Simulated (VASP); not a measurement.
Write the native input for VASP 6.6.1 that does the following.

```yaml
Task: single point
Functional: PBE
Potentials_or_basis: VASP PAW PBE potentials, release 64 (Cd, Se, Zn, Te)
Cutoff: 520 eV
k_mesh: 4 × 3 × 1
Occupations: gaussian, width 0.02 eV
Spin: no spin polarisation
Dipole_correction: no
Further_INCAR_settings: LREAL = Auto; ALGO = Fast; EDIFF = 1e-06; NBANDS = 86
```

The structure of ZnCdTeSe (an interface model) lies in POSCAR:

```
ZnCdTeSe
1.0
    4.3055731906      0.0000000000      0.0000000000
    0.0000000000      6.0890000000      0.0000000000
    0.0000000000      0.0000000000     17.1097586195
Cd Se Zn Te
4 4 4 4
Direct
    0.0000000000      0.0166065581      0.0001027713
    0.5000000000      0.5218152342      0.1225075551
    0.0000000000      0.0218152342      0.2524924449
    0.5000000000      0.5166065581      0.3748972287
    0.5000000000      0.2679266196     -0.0025534184
    0.0000000000      0.7705791262      0.1267702449
    0.5000000000      0.2705791262      0.2482297551
    0.0000000000      0.7679266196      0.3775534184
    0.0000000000     -0.0175958466      0.4979889884
    0.5000000000      0.4811304546      0.6272750052
    0.0000000000     -0.0188695454      0.7477249948
    0.5000000000      0.4824041534      0.8770110116
    0.5000000000      0.2297539821      0.5025851291
    0.0000000000      0.7297838718      0.6230710982
    0.5000000000      0.2297838718      0.7519289018
    0.0000000000      0.7297539821      0.8724148709
```

The cell was built by a generator and needn't be a form met in nature.

The input as run:

INCAR

```
PREC = Accurate ; ENCUT = 520
EDIFF = 1E-6 ; ISMEAR = 0
SIGMA = 0.02 ; LREAL = Auto
LASPH = True ; NELM = 100
ALGO = Fast ; ISIF = 2
LWAVE = False ; LCHARG = False
GGA = PE ; NBANDS = 86
```

KPOINTS

```
regular mesh
0
Gamma
  4 3 1
```

Potentials or basis: VASP PAW PBE potentials, release 64 (Cd, Se, Zn, Te).

Command:

```sh
$ cat potpaw_PBE.64/Cd/POTCAR potpaw_PBE.64/Se/POTCAR potpaw_PBE.64/Zn/POTCAR potpaw_PBE.64/Te/POTCAR > POTCAR
$ mpirun -np 1 vasp_std > vasp.out
```

Results of the run:

```json
{"Pressure": "3.0 GPa", "Largest force": "0.037 eV/Å", "Band gap on the k mesh": "0.66 eV, direct"}
```

Caveat: spin-orbit coupling is left out, which moves the levels of the heavy elements.

Run time: 2.6 min on 1 thread of Intel(R) Xeon(R) 6975P-C (Granite Rapids) (shared host), peak memory 0.54 GiB.
